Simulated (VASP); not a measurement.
Enthalpies of HgO started in several structure types, each of which keeps its space group, in meV/atom over the zinc blende form. These forms are hypothetical for HgO: its known form at ambient pressure is orthorhombic, with zigzag chains of Hg and O, and isn't compared here. All values below come from PBEsol GGA, VASP's PBE PAW potentials (set 64) (plane waves; VASP 6.6.1).

```
P (GPa)  CsCl type  zinc blende  NiAs type
-------  ---------  -----------  ---------
0              279            0         63
5              142            0        -33
10              16            0       -121
20            -214            0       -282
30            -422            0       -429
45            -706            0       -635
```

### Question
Which of these forms has the lowest enthalpy at each pressure?

### Answer
The zinc blende form is lowest at zero pressure; NiAs type takes over from zinc blende near 3 GPa; CsCl type takes over from NiAs type near 31 GPa (by linear interpolation, static lattice, among these forms alone).

Structures that changed their space group on the way, and pressures that one of them lacks, are left out.
